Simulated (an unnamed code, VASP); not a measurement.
# Mg2BeN2: VASP beside the unnamed code, part 2 of 3

Wanted: the spread between two codes on one cell, functional and k mesh. The cell is generated by rule, not measured, and may not be a known phase. The cell is taken from a series of runs on this material, whose earlier steps may have relaxed, scaled, displaced or heated it; both programs get it as it stands.

VASP 6.6.1 and the unnamed code.

So far: The starting structure; the unnamed code: zone-centre phonons, PBEsol.

## 3. VASP: zone-centre phonons, PBEsol

Level of this step: PBEsol; plane waves and PAW (Be, Mg, N); invented cell (VASP).

The same cell, functional and mesh now go to VASP, with its own data sets.

Lines of VASP's logs that name or quote its potential files are left out.

INCAR reads:

```
SYSTEM = Mg2BeN2
PREC = Accurate
ENCUT = 600
EDIFF = 1E-08
NELM = 120
ISMEAR = 0
SIGMA = 0.01
LREAL = .FALSE.
ALGO = Normal
GGA = PS
NBANDS = 14
LORBIT = 11
LWAVE = .FALSE.
LCHARG = .FALSE.
ISIF = 2
IBRION = 8
LEPSILON = .TRUE.
LASPH = .TRUE.
GGA_COMPAT = .FALSE.
EFERMI = MIDGAP
KPAR = 2
```

POSCAR reads:

```
Mg2BeN2
1.0
    3.3580224891      0.0000027000      0.0000000000
   -1.6790135829      2.9081314320      0.0000000000
    0.0000000000      0.0000000000      5.0875578533
Be Mg N
1 2 2
Direct
    0.0000000000      0.0000000000      0.0000000000
    0.3333333333      0.6666666667      0.6874943998
    0.6666666667      0.3333333333      0.3125056002
    0.3333333333      0.6666666667      0.2163585109
    0.6666666667      0.3333333333      0.7836414891
```

KPOINTS reads:

```
Automatic mesh
0
Gamma
9 9 6
0 0 0
```

The projector-augmented-wave data sets are Be, Mg and N (PBE family, release 64).

Run with:

```
$ mpirun -np 2 vasp_std
```

The program printed:

```text
[banner, memory and clock lines left out]
running    2 mpi-ranks, on    1 nodes
 distrk:  each k-point on    1 cores,    2 groups
 distr:  one band on    1 cores,    1 groups

 POSCAR found type information on POSCAR BeMgN
 POSCAR found :  3 types and       5 ions
|                                                                             |
|               ----> ADVICE to this user running VASP <----                  |
|                                                                             |
|     You enforced a specific xc type in the INCAR file but a different       |
|     [... a line on the potential file left out ...]
|     I HOPE YOU KNOW WHAT YOU ARE DOING!                                     |
|                                                                             |

 LDA part: xc-table for (Slater+PW92), standard interpolation
 POSCAR, INCAR and KPOINTS ok, starting setup
 FFT: planning ... GRIDC
 FFT: planning ... GRID_SOFT
 FFT: planning ... GRID
 WAVECAR not read
 entering main loop
       N       E                     dE             d eps       ncg     rms          rms(c)
DAV:   1     0.573264147931E+02    0.57326E+02   -0.78913E+03  1736   0.113E+03
DAV:   2    -0.244634670964E+02   -0.81790E+02   -0.72517E+02  2482   0.212E+02
DAV:   3    -0.300958521720E+02   -0.56324E+01   -0.55767E+01  2342   0.611E+01
DAV:   4    -0.301602313882E+02   -0.64379E-01   -0.64326E-01  1928   0.751E+00
DAV:   5    -0.301611296388E+02   -0.89825E-03   -0.89772E-03  2342   0.771E-01    0.102E+01
DAV:   6    -0.265247957831E+02    0.36363E+01   -0.11605E+01  2300   0.254E+01    0.354E+00
DAV:   7    -0.264811991123E+02    0.43597E-01   -0.59578E-01  1874   0.577E+00    0.241E+00
DAV:   8    -0.264412304223E+02    0.39969E-01   -0.16917E-01  2378   0.379E+00    0.101E+00
DAV:   9    -0.264281040051E+02    0.13126E-01   -0.29224E-02  2198   0.142E+00    0.311E-01
DAV:  10    -0.264280664492E+02    0.37556E-04   -0.24304E-03  2180   0.395E-01    0.311E-02
DAV:  11    -0.264280523709E+02    0.14078E-04   -0.85592E-05  2242   0.672E-02    0.116E-02
DAV:  12    -0.264280544090E+02   -0.20381E-05   -0.75529E-06  2162   0.226E-02    0.936E-03
DAV:  13    -0.264280540717E+02    0.33727E-06   -0.39818E-07  2246   0.556E-03    0.231E-03
DAV:  14    -0.264280539669E+02    0.10480E-06   -0.17253E-07  2156   0.324E-03    0.399E-04
DAV:  15    -0.264280539698E+02   -0.28782E-08   -0.57923E-09  1294   0.820E-04
   1 F= -.26428054E+02 E0= -.26428054E+02  d E =0.000000E+00
 Linear response reoptimize wavefunctions to high precision
DAV:   1    -0.264280539695E+02    0.31798E-09   -0.96735E-10  1408   0.316E-04
DAV:   2    -0.264280539695E+02   -0.42292E-10   -0.14711E-10  1120   0.148E-04
 Linear response G [H, r] |phi>, progress :
  Direction:   1
       N       E                     dE             d eps       ncg     rms
RMM:   1    -0.665658335410E+02   -0.66566E+02    0.18408E+01  4261   0.743E+01
RMM:   2    -0.588173214591E+02    0.77485E+01   -0.37766E+00  2886   0.166E+01
RMM:   3    -0.588700110523E+02   -0.52690E-01   -0.55077E-02  3182   0.167E+00
RMM:   4    -0.588717743894E+02   -0.17633E-02   -0.14555E-03  3329   0.285E-01
RMM:   5    -0.588718288673E+02   -0.54478E-04   -0.39552E-05  3351   0.501E-02
RMM:   6    -0.588718326953E+02   -0.38280E-05    0.11034E-06  3447   0.103E-02
RMM:   7    -0.588718330239E+02   -0.32857E-06    0.15087E-06  3347   0.228E-03
RMM:   8    -0.588718330566E+02   -0.32766E-07    0.14015E-06  3237   0.666E-04
RMM:   9    -0.588718330636E+02   -0.69359E-08    0.82443E-07  2662   0.329E-04
RMM:  10    -0.588718330702E+02   -0.66296E-08    0.36745E-06  2336   0.271E-04
RMM:  11    -0.588718330350E+02    0.35196E-07    0.91401E-06  2216   0.264E-04
RMM:  12    -0.588718330564E+02   -0.21362E-07   -0.33638E-06  2159   0.264E-04
RMM:  13    -0.588718330434E+02    0.13018E-07    0.14479E-05  2034   0.264E-04
 Linear response G [H, r] |phi>, progress :
  Direction:   2
       N       E                     dE             d eps       ncg     rms
RMM:   1    -0.626124910616E+02   -0.62612E+02    0.49831E+01  4192   0.741E+01
RMM:   2    -0.578570727155E+02    0.47554E+01   -0.33757E+00  2875   0.161E+01
RMM:   3    -0.579120594367E+02   -0.54987E-01   -0.56454E-02  3181   0.168E+00
RMM:   4    -0.579139022459E+02   -0.18428E-02   -0.16916E-03  3307   0.294E-01
RMM:   5    -0.579139520929E+02   -0.49847E-04   -0.67752E-05  3341   0.528E-02
RMM:   6    -0.579139547211E+02   -0.26282E-05   -0.40018E-06  3408   0.110E-02
RMM:   7    -0.579139548299E+02   -0.10884E-06   -0.33035E-07  3343   0.243E-03
RMM:   8    -0.579139548396E+02   -0.96828E-08   -0.68191E-07  3220   0.687E-04
RMM:   9    -0.579139548229E+02    0.16692E-07    0.43584E-06  2710   0.319E-04
RMM:  10    -0.579139548279E+02   -0.49700E-08    0.14511E-07  2357   0.253E-04
[...]
RMM:  11    -0.767497020185E+00   -0.20418E-06   -0.61015E-08  4429   0.421E-05    0.443E-06
 change of polarisation eV/A/(eV/A) component  2 :    -0.203     1.413    -0.000
 dielectric tensor                  component  2 :    -0.740     6.145    -0.000
 Linear response to external field, progress :
  Direction:   3
       N       E                     dE             d eps       ncg     rms          rms(c)
RMM:   1    -0.834556646522E+00   -0.83456E+00   -0.44170E+00  3552   0.376E+00
[...]
RMM:   4    -0.778809272353E-02    0.59638E-04   -0.68132E-05  3069   0.522E-02    0.217E-02
RMM:   5    -0.774625647271E-02    0.41836E-04   -0.49475E-05  2952   0.445E-02    0.475E-03
RMM:   6    -0.774728320705E-02   -0.10267E-05    0.27059E-07  3097   0.683E-03    0.203E-03
RMM:   7    -0.774739250406E-02   -0.10930E-06   -0.12533E-06  3161   0.222E-03    0.507E-04
RMM:   8    -0.774772431122E-02   -0.33181E-06   -0.18380E-08  3189   0.570E-04    0.589E-05
RMM:   9    -0.774780755713E-02   -0.83246E-07    0.59335E-08  3240   0.105E-04    0.325E-05
RMM:  10    -0.774784776642E-02   -0.40209E-07   -0.19393E-08  3245   0.445E-05    0.590E-06
RMM:  11    -0.774785139195E-02   -0.36255E-08   -0.96210E-09  3227   0.955E-06    0.278E-06
 first order change of Fermi-energy   0.33228E-04
 force on displaced ion       1 direction 3 :   0.000  -0.000  -9.298
 Born effective charge ion    1 direction 3 :  -0.000   0.000   1.795
 Linear response progress:
  Degree of freedom:   3/  6
       N       E                     dE             d eps       ncg     rms          rms(c)
RMM:   1    -0.311777290536E-02   -0.31178E-02   -0.31412E-03 13220   0.588E-01
RMM:   2    -0.297479942493E-02    0.14297E-03   -0.35887E-04 11056   0.145E-01    0.655E-02
RMM:   3    -0.292793343763E-02    0.46866E-04   -0.60895E-05 11964   0.501E-02    0.328E-02
RMM:   4    -0.295666863414E-02   -0.28735E-04   -0.40180E-05 11248   0.407E-02    0.510E-03
RMM:   5    -0.296503431189E-02   -0.83657E-05   -0.91158E-07 12523   0.741E-03    0.680E-04
RMM:   6    -0.296616170682E-02   -0.11274E-05   -0.16803E-08 12924   0.103E-03    0.272E-04
RMM:   7    -0.296605819232E-02    0.10351E-06    0.61163E-10 12870   0.415E-04    0.381E-05
RMM:   8    -0.296607304882E-02   -0.14857E-07    0.26865E-09 13055   0.843E-05    0.169E-05
RMM:   9    -0.296606156303E-02    0.11486E-07    0.50856E-09 13028   0.269E-05    0.225E-06
RMM:  10    -0.296606206993E-02   -0.50690E-09    0.11018E-09 12666   0.682E-06    0.905E-07
 first order change of Fermi-energy  -0.38391E-05
 force on displaced ion       2 direction 1 : -15.344   0.000  -0.000
 Born effective charge ion    2 direction 1 :   1.576   0.000   0.000
 Linear response progress:
  Degree of freedom:   4/  6
       N       E                     dE             d eps       ncg     rms          rms(c)
RMM:   1    -0.518292628707E-02   -0.51829E-02    0.20476E-03  4367   0.671E-01
RMM:   2    -0.421451989212E-02    0.96841E-03   -0.54580E-04  2895   0.190E-01    0.507E-02
RMM:   3    -0.415937362789E-02    0.55146E-04   -0.16826E-04  2941   0.760E-02    0.210E-02
RMM:   4    -0.415820370964E-02    0.11699E-05   -0.79627E-06  3067   0.191E-02    0.114E-02
RMM:   5    -0.416223745491E-02   -0.40337E-05   -0.33243E-06  3010   0.108E-02    0.431E-03
RMM:   6    -0.416178599929E-02    0.45146E-06   -0.24113E-07  3141   0.460E-03    0.936E-04
RMM:   7    -0.416147269993E-02    0.31330E-06   -0.30945E-08  3215   0.120E-03    0.279E-04
RMM:   8    -0.416130104298E-02    0.17166E-06   -0.16750E-08  3197   0.362E-04    0.549E-05
RMM:   9    -0.416136013774E-02   -0.59095E-07   -0.79458E-09  3207   0.891E-05    0.218E-05
RMM:  10    -0.416137120739E-02   -0.11070E-07    0.30724E-09  3253   0.322E-05    0.319E-06
RMM:  11    -0.416137297026E-02   -0.17629E-08   -0.35372E-10  3217   0.701E-06    0.985E-07
 first order change of Fermi-energy   0.19459E+00
 force on displaced ion       2 direction 3 :   0.000  -0.000  -7.000
 Born effective charge ion    2 direction 3 :   0.000  -0.000   2.073
 Linear response progress:
  Degree of freedom:   5/  6
       N       E                     dE             d eps       ncg     rms          rms(c)
RMM:   1    -0.229963570298E+00   -0.22996E+00    0.21530E-01 14020   0.328E+00
RMM:   2    -0.231247811767E+00   -0.12842E-02   -0.36251E-03 10685   0.476E-01    0.140E-01
RMM:   3    -0.232045907320E+00   -0.79810E-03   -0.64525E-04 11149   0.163E-01    0.709E-02
RMM:   4    -0.233367251161E+00   -0.13213E-02   -0.48444E-04 10621   0.137E-01    0.182E-02
RMM:   5    -0.233328757283E+00    0.38494E-04   -0.18251E-05 12870   0.303E-02    0.174E-03
RMM:   6    -0.233327679991E+00    0.10773E-05   -0.34747E-07 12980   0.355E-03    0.960E-04
RMM:   7    -0.233320917442E+00    0.67625E-05   -0.28743E-08 13031   0.111E-03    0.137E-04
RMM:   8    -0.233321580681E+00   -0.66324E-06   -0.59748E-09 12454   0.226E-04    0.320E-05
RMM:   9    -0.233321510149E+00    0.70531E-07    0.17117E-09 13339   0.649E-05    0.976E-06
RMM:  10    -0.233321491879E+00    0.18270E-07   -0.34572E-09 13558   0.263E-05    0.273E-06
RMM:  11    -0.233321499179E+00   -0.73001E-08    0.69321E-09 12556   0.157E-05    0.763E-07
 first order change of Fermi-energy  -0.24939E-04
 force on displaced ion       4 direction 1 : -11.625  -0.001  -0.000
 Born effective charge ion    4 direction 1 :  -2.890   0.000   0.000
 Linear response progress:
  Degree of freedom:   6/  6
       N       E                     dE             d eps       ncg     rms          rms(c)
RMM:   1    -0.241076744464E+00   -0.24108E+00    0.18861E-01  3453   0.324E+00
RMM:   2    -0.241565173483E+00   -0.48843E-03   -0.36659E-03  2727   0.460E-01    0.123E-01
RMM:   3    -0.241980687562E+00   -0.41551E-03   -0.11273E-03  3010   0.185E-01    0.565E-02
RMM:   4    -0.242651668838E+00   -0.67098E-03   -0.28621E-04  3048   0.956E-02    0.219E-02
RMM:   5    -0.242871971573E+00   -0.22030E-03   -0.27239E-05  3203   0.281E-02    0.110E-02
RMM:   6    -0.242927880809E+00   -0.55909E-04   -0.46890E-06  3058   0.138E-02    0.199E-03
RMM:   7    -0.242936232960E+00   -0.83522E-05   -0.18740E-07  3254   0.256E-03    0.106E-03
RMM:   8    -0.242930231378E+00    0.60016E-05   -0.43629E-08  3211   0.121E-03    0.317E-04
RMM:   9    -0.242926587834E+00    0.36435E-05   -0.30395E-08  3131   0.638E-04    0.158E-04
RMM:  10    -0.242927701871E+00   -0.11140E-05    0.85829E-09  3232   0.293E-04    0.227E-05
RMM:  11    -0.242927854294E+00   -0.15242E-06   -0.87524E-10  3332   0.522E-05    0.739E-06
RMM:  12    -0.242927837956E+00    0.16338E-07   -0.10794E-08  3313   0.220E-05    0.180E-06
RMM:  13    -0.242927822281E+00    0.15675E-07    0.34444E-09  3068   0.153E-05    0.576E-07
RMM:  14    -0.242927825149E+00   -0.28683E-08   -0.98468E-09  2696   0.139E-05    0.146E-07
 first order change of Fermi-energy  -0.12224E+00
 force on displaced ion       4 direction 3 :   0.000  -0.000  -5.065
 Born effective charge ion    4 direction 3 :   0.000  -0.000  -2.977
 Born effective charges drift removed
 Linear response finished
```

Hardware: 2 MPI ranks of Intel Xeon Platinum 8488C (Sapphire Rapids), shared host.

(Continued in part 3 of 3.)

[Lines on the potential files, build, host, timing and source positions are cut from VASP's logs without a mark.]

[Logs are printed without paths, hosts, clocks, repeated set-up lines and the standing remarks that a program may print on its own settings, such as how far it seeks lower states.]

[Hosts, paths, dates, database ids (printed as entryN), source tags and the programs' standing remarks are cut or masked in the printed files.]

[VASP runs that did not converge can be left out without a line of their own.]
